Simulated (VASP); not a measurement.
A convergence study with VASP on PbS (rock salt): a few settings are varied, all else stays as given below, so the limit is that of these other settings. The cell's lengths are 1 % over those of the tabulated start and one atom is moved, so it is off equilibrium.

```
PbS
1.0
    0.00000     2.99970     2.99970
    2.99970     0.00000     2.99970
    2.99970     2.99970     0.00000
Pb S
1 1
Direct
  0.00000   0.00000   0.00000
  0.48990   0.51010   0.51010
```

All values below come from PBEsol GGA, VASP's PBE PAW potentials (set 64) (plane waves; VASP). The last row used: ADDGRID = .TRUE., 500 eV cut-off, 9×9×9 Γ-centred mesh, Gaussian smearing of 0.050 eV, potentials Pb_d S.

Unless said otherwise, spin-orbit coupling is left out, though it shifts the bands of the heavy elements here. Gaps are read on the run's mesh. The 9×9×9 Γ-centred mesh leaves out the L point, where rock-salt PbS has its band edges, so the gaps below are larger than the true gap at this level.

```
setting                                         E (eV/atom)  pressure (GPa)  gap on the mesh (eV)  plane waves
----------------------------------------------  -----------  --------------  --------------------  -----------
ADDGRID = unset, ENCUT = 200, PREC = Low            -4.6490          -17.71                 0.780          353
ADDGRID = unset, ENCUT = 200, PREC = Normal         -4.6481          -17.78                 0.780          353
ADDGRID = .TRUE., ENCUT = 200, PREC = Normal        -4.6481          -17.79                 0.780          353
ADDGRID = .TRUE., ENCUT = 200, PREC = Accurate      -4.6459          -17.84                 0.780          353
ADDGRID = unset, ENCUT = 300, PREC = Low            -4.7183           -2.98                 0.782          650
ADDGRID = unset, ENCUT = 300, PREC = Normal         -4.7173           -3.08                 0.782          650
ADDGRID = .TRUE., ENCUT = 300, PREC = Normal        -4.7173           -3.07                 0.782          650
ADDGRID = .TRUE., ENCUT = 300, PREC = Accurate      -4.7172           -3.08                 0.782          650
ADDGRID = unset, ENCUT = 400, PREC = Low            -4.7182           -2.65                 0.782         1002
ADDGRID = unset, ENCUT = 400, PREC = Normal         -4.7178           -2.62                 0.782         1002
ADDGRID = .TRUE., ENCUT = 400, PREC = Normal        -4.7178           -2.62                 0.782         1002
ADDGRID = .TRUE., ENCUT = 400, PREC = Accurate      -4.7178           -2.62                 0.782         1002
ADDGRID = unset, ENCUT = 500, PREC = Low            -4.7182           -2.67                 0.782         1387
ADDGRID = unset, ENCUT = 500, PREC = Normal         -4.7178           -2.64                 0.782         1387
ADDGRID = .TRUE., ENCUT = 500, PREC = Normal        -4.7178           -2.64                 0.782         1387
ADDGRID = .TRUE., ENCUT = 500, PREC = Accurate      -4.7178           -2.64                 0.782         1387
```

Left out are rungs that failed or repeat a setting and relaxations that didn't move; long series are thinned to 24 rows.

The compound is PbS in the rock salt structure. The cell was not relaxed at this level, it is distorted from the ideal structure.
